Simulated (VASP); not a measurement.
# GeHBrO: constrained RPA: how the levels kept from screening move one pair's Coulomb integrals

GeHBrO, molecule in box, 4 atoms in the cell. PBE, constrained RPA for the effective Coulomb interaction; PAW potentials O_GW, Ge_d_GW, Br_GW, H_GW (PBE set).

Room added around the molecule (Å): 8; Target states: HOMO and LUMO; Empty bands asked for: 300; Cutoff of the response function (eV): 80.

## Input

INCAR.step1:
```
SYSTEM = GeHBrO
ENCUT = 420
PREC = Accurate
ISMEAR = -1
SIGMA = 0.02
LASPH = .True.
EDIFF = 1E-7
GGA = PE
ALGO = Normal
NELM = 150
LWAVE = .True.
LCHARG = .False.
```

INCAR.step2, as INCAR.step1 but for:
```
- NELM = 150
+ NELM = 40
+ NELMIN = 12
+ NBANDS = 314
+ LOPTICS = .True.
```

INCAR.step3:
```
SYSTEM = GeHBrO
ENCUT = 420
PREC = Accurate
ISMEAR = -1
SIGMA = 0.02
LASPH = .True.
GGA = PE
ALGO = CRPA
NBANDS = 316
ENCUTGW = 80
PRECFOCK = Fast
LOCALIZED_BASIS = BLOCH
LWAVE = .False.
LCHARG = .False.
NTARGET_STATES = 14 15
```

INCAR.step4, as INCAR.step3 but for:
```
+ NCRPA_BANDS = 14 15
```

INCAR.step5 to INCAR.step6 change the same tag again: NCRPA_BANDS = 13 14 15 16, 12 13 14 15 16 17.

KPOINTS:
```
k-points
0
Gamma
  1 1 1
```

POSCAR:
```
GeHBrO
1.0
   10.5700000000      0.0000000000      0.0000000000
    0.0000000000      9.7100000000      0.0000000000
    0.0000000000      0.0000000000      9.7200000000
O Ge Br H
1 1 1 1
Direct
    0.3782734100      0.5586766300      0.4561008200
    0.3981977300      0.4353089700      0.5885802500
    0.6217265900      0.4118280100      0.5786934100
    0.4549810800      0.5881719900      0.4114197500
```

Commands (each step's output is kept before the next begins):
```
cat potpaw_PBE.64/O_GW/POTCAR potpaw_PBE.64/Ge_d_GW/POTCAR potpaw_PBE.64/Br_GW/POTCAR potpaw_PBE.64/H_GW/POTCAR > POTCAR
cp INCAR.step1 INCAR
mpirun -np 4 vasp_std > vasp.out
cp INCAR.step2 INCAR
mpirun -np 4 vasp_std > vasp.out
cp INCAR.step3 INCAR
mpirun -np 4 vasp_std > vasp.out
rm WFULL*.tmp
cp INCAR.step4 INCAR
mpirun -np 4 vasp_std > vasp.out
rm WFULL*.tmp
cp INCAR.step5 INCAR
mpirun -np 4 vasp_std > vasp.out
rm WFULL*.tmp
cp INCAR.step6 INCAR
mpirun -np 4 vasp_std > vasp.out
```

## Result

- Smallest screened Coulomb mean in the table (eV): 6.49
- Largest (eV): 6.65

The same integrals with different levels kept from screening:

| Transitions left out of the screening | Number of target states | Screened Coulomb mean (eV) | Screened exchange between states (eV) | Bare exchange between states (eV) |
|---|---|---|---|---|
| nothing | 2 | 6.49 | 0.19 | 0.43 |
| HOMO and LUMO (bands 14 to 15) | 2 | 6.50 | 0.24 | 0.43 |
| HOMO-1 to LUMO+1 (bands 13 to 16) | 2 | 6.55 | 0.24 | 0.43 |
| HOMO-2 to LUMO+2 (bands 12 to 17) | 2 | 6.65 | 0.27 | 0.43 |

Target levels:

| Band | Energy (eV) | Occupation |
|---|---|---|
| 14 | -6.38 | 1.00 |
| 15 | -2.78 | 0.00 |

VASP 6.6.1 took 120 s on 4 cores (Intel Xeon Platinum 8259CL @ 2.50GHz (Skylake/Cascade Lake)), a shared host.
